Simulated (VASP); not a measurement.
# VASP 6.6.1 run: K₂Se

INCAR

```
LREAL = Auto
METAGGA = MBJ
PREC = Accurate
ISIF = 2
ISMEAR = -1
SIGMA = 0.02
LCHARG = .FALSE.
LWAVE = .FALSE.
IBRION = -1
NELM = 120
ENCUT = 520
LASPH = .TRUE.
NBANDS = 19
EDIFF = 1E-7
NSW = 0
```

KPOINTS

```
KPOINTS created by Atomic Simulation Environment
0
Gamma
6 6 6
0 0 0
```

POSCAR

```
Se K
 1.0000000000000000
     0.0000000000000000    3.8404985351701622    3.8404985351701622
     3.8404985351701622    0.0000000000000000    3.8404985351701622
     3.8404985351701622    3.8404985351701622    0.0000000000000000
 Se  K
   1   2
Cartesian
 -0.0000000000000000  0.0000000000000000 -0.0000000000000000
  1.9202492675850811  1.9202492675850811  1.9202492675850811
  5.7607478027552439  5.7607478027552439  5.7607478027552439
```

The recommended PBE PAW datasets give the neutral cell 24 valence electrons.

Command

```
mpirun -np 1 vasp_std
```

Task: How does this run end, and what does it give?

Result: It converged. Results: gap between bands v and c on the k mesh 4.33 eV; least direct gap on the k mesh 4.43 eV. Band v is the last that the valence electrons fill when counted band by band, and c is the next.

OSZICAR

```
N       E                     dE             d eps       ncg     rms          rms(c)
DAV:   1     0.371550431274E+03    0.37155E+03   -0.10972E+04   608   0.109E+03
DAV:   2     0.227688647306E+03   -0.14386E+03   -0.13944E+03   664   0.297E+02
DAV:   3     0.213667306906E+03   -0.14021E+02   -0.13942E+02  1161   0.649E+01
DAV:   4     0.213081505457E+03   -0.58580E+00   -0.58462E+00   895   0.127E+01
DAV:   5     0.213052634313E+03   -0.28871E-01   -0.28869E-01   976   0.161E+00    0.101E+01
DAV:   6     0.213611003367E+03    0.55837E+00   -0.20638E+01   920   0.347E+01    0.792E+00
DAV:   7     0.214172577406E+03    0.56157E+00   -0.32456E+00   803   0.135E+01    0.552E+00
DAV:   8     0.214946705111E+03    0.77413E+00   -0.61083E-01   838   0.440E+00    0.412E+00
DAV:   9     0.215547377958E+03    0.60067E+00   -0.37476E-01   722   0.397E+00    0.219E+00
DAV:  10     0.216452183937E+03    0.90481E+00   -0.37140E-01   761   0.406E+00    0.122E+00
...
DAV: 110     0.217275527602E+03    0.34924E-05   -0.45647E-11   322   0.455E-05    0.384E-05
DAV: 111     0.217275538651E+03    0.11048E-04   -0.78701E-12   322   0.258E-05    0.757E-06
DAV: 112     0.217275540483E+03    0.18322E-05   -0.17031E-11   322   0.297E-05    0.169E-05
DAV: 113     0.217275543101E+03    0.26186E-05   -0.22112E-12   319   0.113E-05    0.823E-06
DAV: 114     0.217275542785E+03   -0.31670E-06   -0.88888E-13   313   0.757E-06    0.112E-05
DAV: 115     0.217275543819E+03    0.10346E-05    0.22269E-13   313   0.229E-06    0.606E-06
DAV: 116     0.217275542705E+03   -0.11143E-05   -0.50027E-13   313   0.467E-06    0.877E-06
DAV: 117     0.217275543392E+03    0.68663E-06    0.38750E-12   313   0.345E-06    0.466E-06
DAV: 118     0.217275543311E+03   -0.81093E-07   -0.86311E-13   313   0.270E-06
   1 F= 0.21727554E+03 E0= 0.21727554E+03  d E =-.900681E-11
```

Standard output (part)

```
POSCAR found type information on POSCAR SeK
 POSCAR found :  2 types and       3 ions
|     You have a (more or less) 'small supercell' and for smaller cells       |
|     it is recommended to use the reciprocal-space projection scheme!        |
|     The real-space optimization is not efficient for small cells and it     |
|     is also less accurate ...                                               |
|     Therefore, set LREAL=.FALSE. in the INCAR file.                         |
 LDA part: xc-table for (None), standard interpolation
 POSCAR, INCAR and KPOINTS ok, starting setup
 WAVECAR not read
 entering main loop
```

The MBJ potential has no energy functional, so only its levels carry meaning.

On sound settings PBE gives a gap of 2.15 eV on its mesh and a pressure of 0.5 GPa for the intended cell.

Cost: the VASP run behind this (3 atoms in its input) took 6.5 min on one MPI rank of Intel Xeon Platinum 8488C. The host was shared with other jobs.
